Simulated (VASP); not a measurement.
# H12SO8 in VASP: notebook, part 2 of 2

VASP 6.6.1. Earlier steps stand in the parts before.

## (3) Single point, PBE+D3(BJ)

The input, INCAR:

```
SYSTEM = H12SO8
PREC = Accurate
ENCUT = 520
EDIFF = 1E-6
ISMEAR = -1
SIGMA = 0.02
LREAL = .FALSE.
LASPH = .TRUE.
NELM = 120
ALGO = Normal
ISIF = 2
LWAVE = .FALSE.
LCHARG = .FALSE.
GGA = PE
IVDW = 12
NBANDS = 49
GGA_COMPAT = .FALSE.
```

The input, KPOINTS:

```
regular mesh
0
G
  1 1 1
  0 0 0
```

The input, POSCAR:

```
H12SO8
1.0
    5.8790600000      0.0000000000      0.0000000000
    0.0000000000      5.8790600000      0.0000000000
    0.0000000000      0.0000000000      5.8790600000
O H S
8 12 1
Direct
    0.7969471310      0.6612111460      0.8486900967
    0.1755552758      0.0419284716      0.1920375026
    0.2065296153      0.6310362541      0.3563664940
    0.5437263780      0.3257493545      0.0775804295
    0.4120046402     -0.1191346916      0.6765877538
    0.2521151341      0.3119886512      0.6697329165
    0.6985810657      0.9205723364      0.2661990182
    0.7359509854      1.2593679942      0.4998077924
    0.8876419019      0.6276513592      0.9797144441
    0.7503920695      0.8173755668      0.8352015458
    0.3075491660      0.1333546519      0.2027194824
    0.2032807966     -0.0851496668      0.3157987842
    0.1185903869      0.5826271547      0.4829343466
    0.3600915793      0.6514136614      0.4373828469
    0.5856208305      0.4678639102      0.0020071236
    0.6337237586      0.3127540797      0.2125339765
    0.2857769780     -0.0431361476      0.6306450351
    0.3812854436     -0.1167363490      0.8393178501
    0.3369076009      0.3334036394      0.8213557950
    0.3651774263      0.2617765425      0.5589499002
    0.8389436407      1.0552027025      0.4157977636
```

Potentials or basis: VASP PAW PBE potentials, release 64 (O, H, S).

Started as:

```console
cat potpaw_PBE.64/O/POTCAR potpaw_PBE.64/H/POTCAR potpaw_PBE.64/S/POTCAR > POTCAR
mpirun -np 1 vasp_gam > vasp.out
```

OUTCAR:

```text
SYSTEM = H12SO8
   PREC = Accurate
   ENCUT = 520
   EDIFF = 1E-6
   ISMEAR = -1
   LREAL = .FALSE.
   LASPH = .TRUE.
   NELM = 120
   ISIF = 2
   GGA = PE
   IVDW = 12
 IVDW          = 12

 ion  position               nearest neighbor table
   1  0.797  0.661  0.849-   9 0.96  10 0.96
   2  0.176  0.042  0.192-  11 0.95  12 1.06  21 2.38
   3  0.207  0.631  0.356-  13 0.95  14 1.03
   4  0.544  0.326  0.078-  16 0.96  15 0.98
   5  0.412  0.881  0.677-  17 0.91  18 0.97
   6  0.252  0.312  0.670-  20 0.98  19 1.03
   7  0.699  0.921  0.266-  21 1.44
   8  0.736  0.259  0.500-  21 1.43
   9  0.888  0.628  0.980-   1 0.96
  10  0.750  0.817  0.835-   1 0.96
  11  0.308  0.133  0.203-   2 0.95
  12  0.203  0.915  0.316-   2 1.06
  13  0.119  0.583  0.483-   3 0.95
  14  0.360  0.651  0.437-   3 1.03
  15  0.586  0.468  0.002-   4 0.98
  16  0.634  0.313  0.213-   4 0.96
  17  0.286  0.957  0.631-   5 0.91
  18  0.381  0.883  0.839-   5 0.97
  19  0.337  0.333  0.821-   6 1.03
  20  0.365  0.262  0.559-   6 0.98
  21  0.839  0.055  0.416-   8 1.43   7 1.44   2 2.38

  LATTYP: Found a simple cubic cell.
 ALAT       =     5.8790600000

  Lattice vectors:

 A1 = (   5.8790600000,   0.0000000000,   0.0000000000)
 A2 = (   0.0000000000,   5.8790600000,   0.0000000000)
 A3 = (   0.0000000000,   0.0000000000,   5.8790600000)

Analysis of symmetry for initial positions (statically):
=====================================================================
 Subroutine PRICEL returns:
 Original cell was already a primitive cell.

 Routine SETGRP: Setting up the symmetry group for a
 simple cubic supercell.

 Subroutine GETGRP returns: Found  1 space group operations
 (whereof  1 operations were pure point group operations)
 out of a pool of 48 trial point group operations.

The static configuration has the point symmetry C_1 .

Analysis of symmetry for dynamics (positions and initial velocities):
=====================================================================
 Subroutine PRICEL returns:
 Original cell was already a primitive cell.

 Routine SETGRP: Setting up the symmetry group for a
 simple cubic supercell.

 Subroutine GETGRP returns: Found  1 space group operations
 (whereof  1 operations were pure point group operations)
 out of a pool of 48 trial point group operations.

The dynamic configuration has the point symmetry C_1 .

 Subroutine INISYM returns: Found  1 space group operations
 (whereof  1 operations are pure point group operations),
 and found     1 'primitive' translations

----------------------------------------------------------------------------------------

                                     Primitive cell

  volume of cell :     203.2000

  direct lattice vectors                    reciprocal lattice vectors
     5.879060000  0.000000000  0.000000000     0.170095219  0.000000000  0.000000000
     0.000000000  5.879060000  0.000000000     0.000000000  0.170095219  0.000000000
     0.000000000  0.000000000  5.879060000     0.000000000  0.000000000  0.170095219

  length of vectors
     5.879060000  5.879060000  5.879060000     0.170095219  0.170095219  0.170095219

  position of ions in fractional coordinates (direct lattice)
     0.796947131  0.661211146  0.848690097
     0.175555276  0.041928472  0.192037503
     0.206529615  0.631036254  0.356366494
     0.543726378  0.325749354  0.077580430
     0.412004640  0.880865308  0.676587754
     0.252115134  0.311988651  0.669732917
[... 13 lines left out ...]
     0.365177426  0.261776543  0.558949900
     0.838943641  0.055202702  0.415797764

  ion indices of the primitive-cell ions
   primitive index   ion index
                 1           1
                 2           2
                 3           3
                 4           4
                 5           5
                 6           6
[... 13 lines left out ...]
                20          20
                21          21

----------------------------------------------------------------------------------------

 KPOINTS: regular mesh

Automatic generation of k-mesh.
 Grid dimensions read from file:
 generate k-points for:    1    1    1

 Generating k-lattice:

  Cartesian coordinates                     Fractional coordinates (reciprocal lattice)
     0.170095219  0.000000000  0.000000000     1.000000000  0.000000000  0.000000000
     0.000000000  0.170095219  0.000000000     0.000000000  1.000000000  0.000000000
     0.000000000  0.000000000  0.170095219     0.000000000  0.000000000  1.000000000

  Length of vectors
     0.170095219  0.170095219  0.170095219

  Shift w.r.t. Gamma in fractional coordinates (k-lattice)
     0.000000000  0.000000000  0.000000000

 Subroutine IBZKPT returns following result:
 ===========================================

 Found      1 irreducible k-points:

 Following reciprocal coordinates:
            Coordinates               Weight
  0.000000  0.000000  0.000000      1.000000
[... 7 lines left out ...]
   NGXF,Y,Z  is equivalent  to a cutoff of  27.15, 27.15, 27.15 a.u.
 SYSTEM =  H12SO8
   PREC   = accura    normal or accurate (medium, high low for compatibility)
   ISTART =      0    job   : 0-new  1-cont  2-samecut
   ICHARG =      2    charge: 1-file 2-atom 10-const
   ISPIN  =      1    spin polarized calculation?
   LNONCOLLINEAR =      F non collinear calculations
   LSORBIT =      F    spin-orbit coupling
   LASPH  =      T    aspherical Exc in radial PAW
   ENCUT  =  520.0 eV  38.22 Ry    6.18 a.u.  10.93 10.93 10.93*2*pi/ulx,y,z
   NELM   =    120;   NELMIN=  2; NELMDL= -5     # of ELM steps
   EDIFF  = 0.1E-05   stopping-criterion for ELM
   LREAL  =      F    real-space projection
   EDIFFG = 0.1E-04   stopping-criterion for IOM
   NSW    =      0    number of steps for IOM
   IBRION =     -1    ionic relax: 0-MD 1-quasi-New 2-CG
   NFREE  =      0    steps in history (QN), initial steepest desc. (CG)
   ISIF   =      2    stress and relaxation
   ISYM   =      2    0-nonsym 1-usesym 2-fastsym
   POTIM  = 0.5000    time-step for ionic-motion
   TEBEG  =    0.0;   TEEND  =   0.0 temperature during run
   PSTRESS=    0.0 pullay stress
   NELECT =      66.0000    total number of electrons
   NUPDOWN=      -1.0000    fix difference up-down
   EMIN   =  10.00;   EMAX   =-10.00  energy-range for DOS
   EFERMI =   0.00;   METHOD = LEGACY
   ISMEAR =    -1;   SIGMA  =   0.02  broadening in eV -4-tet -1-fermi 0-gaus
   EFERMI_NEDOS =   21; number of points for ismear=-14 and -15
   IALGO  =     38    algorithm
   IMIX   =      4    mixing-type and parameters
     AMIX     =   0.40;   BMIX     =  1.00
     AMIX_MAG =   1.60;   BMIX_MAG =  1.00
  volume/ion in A,a.u.               =       9.68        65.30
  Fermi-wavevector in a.u.,A,eV,Ry     =   1.125334  2.126574 17.230111  1.266377
  Thomas-Fermi vector in A             =   2.262011
   LORBIT       =      0    0 simple, 1 ext, 2 COOP (PROOUT), +10 PAW based schemes
   GGA     = PE    functional components
   LHFCALC =     F    Hartree Fock is set to
   AEXX    =    0.0000 exact exchange contribution
   IVDW    =    12    specifies the selected vdW correction
   LEPSILON=     F    determine dielectric tensor
   LRPA    =     F    only Hartree local field effects (RPA)
 non-spin polarized calculation
  energy-cutoff  :      520.00
  volume of cell :      203.20
 maximum number of plane-waves:      2725
 NGX is ok and might be reduce to    42
   NGX = 21   NGY = 21   NGZ = 21

 number of electron      66.0000006 magnetization

 Free energy of the ion-electron system (eV)
  ---------------------------------------------------
  ext. energy  EPLUGINS =         0.00000000
  ---------------------------------------------------
  free energy    TOTEN  =      -102.49076415 eV

  energy without entropy =     -102.49076415  energy(sigma->0) =     -102.49076415

 E-fermi :  -1.5423     XC(G=0):  -7.6984

 val. band max:       -2.0740414920   @ k =   0.0000   0.0000   0.0000
 cond. band min:       0.7698568272   @ k =   0.0000   0.0000   0.0000
 fundamental gap:      2.8438983192
 Fermi energy:        -1.5422642538

 k-point     1 :       0.0000    0.0000    0.0000
  band No.  band energies     occupation
      1     -24.3776      2.00000
      2     -21.8552      2.00000
      3     -21.7273      2.00000
      4     -21.1673      2.00000
      5     -21.0479      2.00000
      6     -20.7792      2.00000
[... 37 lines left out ...]
     44       7.9538      0.00000
     45       8.4885      0.00000
 [bands above 45 left out]

------------------------ aborting loop because EDIFF is reached ----------------------------------------

 Edisp (eV)   -1.06409

 E8    (eV) :    -0.2465

  FORCE on cell =-STRESS in cart. coord.  units (eV):
  Direction    XX          YY          ZZ          XY          YZ          ZX
  --------------------------------------------------------------------------------------
  -------------------------------------------------------------------------------------
  Total       5.70284     8.28308     2.27357    -1.88250    -1.11767     0.20504
  in kB      44.96535    65.30986    17.92645   -14.84302    -8.81255     1.61670
  external pressure =       42.73 kB  Pullay stress =        0.00 kB

 VOLUME and BASIS-vectors are now :
 -----------------------------------------------------------------------------
  energy-cutoff  :      520.00
  volume of cell :      203.20
      direct lattice vectors                 reciprocal lattice vectors
     5.879060000  0.000000000  0.000000000     0.170095219  0.000000000  0.000000000
     0.000000000  5.879060000  0.000000000     0.000000000  0.170095219  0.000000000
     0.000000000  0.000000000  5.879060000     0.000000000  0.000000000  0.170095219

 POSITION                                       TOTAL-FORCE (eV/Angst)
 -----------------------------------------------------------------------------------
      4.68530      3.88730      4.98950        -0.486119     -1.206834     -1.125230
      1.03210      0.24650      1.12900        -0.865428     -1.945209      1.013867
      1.21420      3.70990      2.09510         2.263529      1.063990     -0.270339
      3.19660      1.91510      0.45610        -0.920471     -0.057337     -1.155182
      2.42220      5.17866      3.97770         3.280484     -2.205172      1.784809
      1.48220      1.83420      3.93740         0.360997      0.285984      1.780303
[... 13 lines left out ...]
      2.14690      1.53900      3.28610         0.235778      0.455435      0.495814
      4.93220      0.32454      2.44450         0.659787     -1.899296      1.084392
 -----------------------------------------------------------------------------------
    total drift:                               -0.000619      0.000068      0.001261

  FREE ENERGIE OF THE ION-ELECTRON SYSTEM (eV)
  ---------------------------------------------------
  free  energy   TOTEN  =      -103.5548564728 eV

  energy  without entropy=     -103.5548564728  energy(sigma->0) =     -103.55485647
```

Wall time 16 s (1 thread of Intel Xeon 6975P-C (Granite Rapids), shared host); peak memory 0.3 GiB.

What came out:

* Free energy: -103.5549 eV
* Pressure: 4.3 GPa
* Largest force: 4.337 eV/Å
* Band gap on the k mesh: 2.84 eV
* Dispersion energy per atom: -0.051 eV

Forces on the atoms (eV/Å):
```
O   -0.486 -1.207 -1.125
O   -0.865 -1.945  1.014
O    2.264  1.064 -0.270
O   -0.920 -0.057 -1.155
O    3.280 -2.205  1.785
O    0.361  0.286  1.780
O   -0.097 -0.496 -0.416
O   -0.412  1.626  0.090
H    0.572  0.718  0.589
H    0.154  0.506  0.621
H    1.357  1.574 -0.396
H   -0.450  0.471 -2.150
H   -0.907 -0.770  1.197
H   -1.517 -0.329 -0.860
H    0.371  0.329 -0.096
H    0.269  0.398  0.670
H   -3.365  2.297 -1.424
H    0.331 -0.218  0.420
H   -0.832 -0.597 -1.852
H    0.236  0.455  0.496
S    0.660 -1.899  1.084
```

Levels at points of the mesh, in eV from the valence-band top:
```tsv
k point	band 30	band 31	band 32	band 33	band 34	band 35	band 36	band 37
(0.00, 0.00, 0.00)	-0.90	-0.64	-0.55	0.00	2.84	4.95	6.74	7.37
```

Caveat: the k points lie up to 1.07 Å⁻¹ apart.

## (4) Molecular dynamics, PBE+D3(BJ)

The input, INCAR:

```
ALGO = Normal
EDIFF = 1E-5
ENCUT = 440
GGA = PE
GGA_COMPAT = False
IBRION = 0
ISIF = 2
ISMEAR = -1
ISYM = 0
IVDW = 12
LANGEVIN_GAMMA = 20 20 20
LASPH = True
LCHARG = False
LREAL = False
LWAVE = False
MAXMIX = 40
MDALGO = 3
NBANDS = 49
NELM = 120
NELMIN = 4
NSW = 40
POTIM = 0.5
PREC = Normal
RANDOM_SEED = 523643 0 0
SIGMA = 0.02
TEBEG = 700.0
TEEND = 700.0
```

The input, KPOINTS:

```
k-points
0
Gamma
  1 1 1
```

The input, POSCAR:

```
H12SO8
1.0
    5.8790600000      0.0000000000      0.0000000000
    0.0000000000      5.8790600000      0.0000000000
    0.0000000000      0.0000000000      5.8790600000
O H S
8 12 1
Direct
    0.8389047000      0.6389003200      0.7737982400
    0.0013507100      0.1861377800      0.1343897000
    0.2285950500      0.5984428700      0.2915174400
    0.5464589100      0.4113159800      0.0489086600
    0.3215576500     -0.0759747100      0.6917745200
    0.2142221000      0.3812825700      0.7129940700
    0.6984162000      0.8398020600      0.3142388000
    0.7310825500      1.1627299800      0.5801020400
    0.9844330400      0.5521214400      0.7738938100
    0.7532448100      0.5537677600      0.6602148700
   -0.1447784900      0.2223621300      0.0611629700
    0.0591051800      0.3348391200      0.1871276900
    0.3711300000      0.5453709200      0.2076061800
    0.1744691000      0.7277173300      0.2023072100
    0.6565212200      0.5220983600     -0.0150618500
    0.4392766000      0.3895214300     -0.0801396400
    0.3206512500     -0.1586219800      0.5474628300
    0.4733182800     -0.0076804800      0.6975622400
    0.2368741700      0.4458496400      0.5605291600
    0.2083175400      0.2141275100      0.6961276000
    0.8476673500      0.9795142800      0.4550618500
```

Started as:

```console
cat potpaw_PBE.64/O/POTCAR potpaw_PBE.64/H/POTCAR potpaw_PBE.64/S/POTCAR > POTCAR
mpirun -np 1 vasp_gam > vasp.out
```

It took 3 min on 1 thread of Intel Xeon 6975P-C (Granite Rapids), shared host; peak memory 0.21 GiB.

It converged, with:

```
Dispersion energy per atom : -0.050 eV
```

Step by step:
```tsv
step	potential energy change (eV)	largest force (eV/Å)	pressure (GPa)	volume (Å³)	temperature (K)
1	0.0000	0.5027	-1.02	203.20	711
2	0.0426	1.1241	-0.60	203.20	706
3	0.1455	2.1321	-0.23	203.20	645
4	0.2745	3.0900	-0.04	203.20	580
5	0.3805	3.6826	-0.07	203.20	560
6	0.4110	3.4213	-0.48	203.20	549
7	0.3899	2.7260	-1.16	203.20	561
8	0.3605	1.8989	-1.93	203.20	573
9	0.3476	1.6318	-2.66	203.20	566
10	0.3727	1.7451	-3.28	203.20	566
11	0.4293	2.0769	-3.64	203.20	555
12	0.5127	2.4497	-3.90	203.20	516
13	0.5975	2.7887	-3.90	203.20	481
14	0.6459	2.9368	-3.75	203.20	464
15	0.6634	2.9223	-3.39	203.20	458
16	0.6438	2.7392	-2.85	203.20	478
17	0.6135	2.3677	-2.23	203.20	503
18	0.5785	1.9929	-1.46	203.20	541
19	0.5730	2.3025	-0.68	203.20	568
20	0.5964	2.4927	0.02	203.20	573
21	0.6635	2.6215	0.67	203.20	555
22	0.7564	2.7375	1.08	203.20	537
23	0.8536	2.8874	1.19	203.20	539
24	0.9040	3.0033	0.91	203.20	529
25	0.9222	2.5374	0.44	203.20	523
26	0.9180	2.3029	-0.17	203.20	549
27	0.9160	2.0792	-0.91	203.20	572
28	0.9565	2.0658	-1.76	203.20	573
29	1.0305	2.0432	-2.37	203.20	535
30	1.1072	2.0288	-2.74	203.20	508
31	1.1743	2.4835	-3.05	203.20	479
32	1.2127	2.6948	-3.00	203.20	441
33	1.2049	2.7661	-2.76	203.20	446
34	1.1661	2.6798	-2.26	203.20	455
35	1.1088	2.4066	-1.53	203.20	489
36	1.0544	2.2060	-0.70	203.20	517
37	1.0070	2.2096	0.11	203.20	529
38	0.9836	2.4809	0.86	203.20	554
39	0.9975	2.7712	1.51	203.20	571
40	1.0249	2.5868	2.01	203.20	573
```

Caveat: the k points lie up to 1.07 Å⁻¹ apart; the cutoff is under 1.25 times the usual one of these potentials, so pressure, stress and relaxed cells hold a basis-set (Pulay) error.

## (5) Molecular dynamics, PBE+D3(BJ)

The input, INCAR:

```
PREC = Normal
ENCUT = 440
EDIFF = 1E-5
ISMEAR = -1
SIGMA = 0.02
LREAL = False
LASPH = True
NELM = 120
ALGO = Normal
ISIF = 2
LWAVE = False
LCHARG = False
GGA = PE
IVDW = 12
NBANDS = 49
IBRION = 0
NSW = 40
POTIM = 0.75
TEBEG = 700.0
TEEND = 700.0
ISYM = 0
NELMIN = 4
RANDOM_SEED = 103179 0 0
MDALGO = 2
SMASS = 0
GGA_COMPAT = False
MAXMIX = 40
```

The input, KPOINTS:

```
regular mesh
0
Gamma
  1 1 1
```

The input, POSCAR:

```
H12SO8
1.0
    5.8790600000      0.0000000000      0.0000000000
    0.0000000000      5.8790600000      0.0000000000
    0.0000000000      0.0000000000      5.8790600000
O H S
8 12 1
Direct
    0.9183810700      0.6472294100      0.9005916800
    0.0872643700      0.1096914200      0.0804416900
    0.2548219900      0.6801329200      0.2441561600
    0.5305946600      0.3913354000      0.0270396300
    0.4269887300     -0.1507280600      0.7555387700
    0.2582809600      0.3969875000      0.6231205400
    0.7078093000      0.8458027800      0.3381964200
    0.6921469900      1.2157040800      0.5429341600
    1.0034846100      0.6399487100      1.0493692100
    1.0159942300      0.5778137000      0.7836466500
   -0.0190092600      0.0483578500     -0.0317585000
    0.2390472400      0.1570880300      0.0435461200
    0.4107759500      0.6305190200      0.2247973900
    0.2407260500      0.8425425300      0.2050233400
    0.6802406600      0.4645652900      0.0318108300
    0.5172016800      0.3406923200     -0.1283706700
    0.2906217900     -0.1878126600      0.8351046600
    0.5564207400     -0.2211219800      0.8134424600
    0.2519324700      0.5193572000      0.5237050400
    0.1923760100      0.2626105200      0.5424061400
    0.8064164600      0.9994355700      0.4980405300
```

Started as:

```console
cat potpaw_PBE.64/O/POTCAR potpaw_PBE.64/H/POTCAR potpaw_PBE.64/S/POTCAR > POTCAR
mpirun -np 1 vasp_gam > vasp.out
```

Wall time 2.8 min (1 thread of Intel Xeon 6975P-C (Granite Rapids), shared host); peak memory 0.21 GiB.

It converged, with:

```
Dispersion energy per atom : -0.050 eV
```

Step by step:
```csv
step,potential energy change (eV),largest force (eV/Å),pressure (GPa),volume (Å³),temperature (K)
1,0.0000,3.7293,0.50,203.20,703
2,0.0054,2.9360,0.18,203.20,696
3,0.0923,2.8701,-0.28,203.20,663
4,0.2262,3.8718,-0.85,203.20,615
5,0.2759,4.1025,-1.49,203.20,599
6,0.2103,3.6378,-2.13,203.20,626
7,0.1217,3.6194,-2.41,203.20,664
8,0.0898,3.4541,-2.18,203.20,683
9,0.1330,3.5048,-1.46,203.20,675
10,0.2075,3.6169,-0.52,203.20,655
11,0.2372,3.3853,0.31,203.20,653
12,0.2023,2.9343,0.83,203.20,674
13,0.1692,2.5217,0.98,203.20,695
14,0.2146,3.0565,0.92,203.20,687
15,0.3476,2.9953,0.64,203.20,648
16,0.4869,4.2976,0.10,203.20,607
17,0.5202,4.0195,-0.77,203.20,606
18,0.4505,3.8009,-1.80,203.20,644
19,0.3783,3.5962,-2.61,203.20,687
20,0.3644,3.5140,-2.92,203.20,710
21,0.4131,3.7589,-2.61,203.20,709
22,0.4925,3.8803,-1.90,203.20,696
23,0.5326,3.8762,-1.01,203.20,698
24,0.4783,3.7482,-0.28,203.20,735
25,0.3797,3.5070,0.22,203.20,785
26,0.3787,3.1640,0.56,203.20,798
27,0.5641,3.8255,0.77,203.20,740
28,0.8127,5.1678,0.71,203.20,659
29,0.9005,4.5127,-0.03,203.20,634
30,0.8276,2.4118,-1.17,203.20,669
31,0.7505,2.6370,-2.21,203.20,708
32,0.7467,2.5261,-2.77,203.20,722
33,0.8116,2.9857,-2.68,203.20,708
34,0.9009,3.3218,-2.08,203.20,686
35,0.9343,3.3617,-1.23,203.20,685
36,0.8417,3.4956,-0.53,203.20,731
37,0.6527,2.7639,-0.04,203.20,810
38,0.5176,3.0732,0.30,203.20,866
39,0.5801,3.3807,0.66,203.20,846
40,0.7823,4.7857,0.91,203.20,772
```

Caveat: the k points lie up to 1.07 Å⁻¹ apart; the cutoff is under 1.25 times the usual one of these potentials, so pressure, stress and relaxed cells hold a basis-set (Pulay) error.
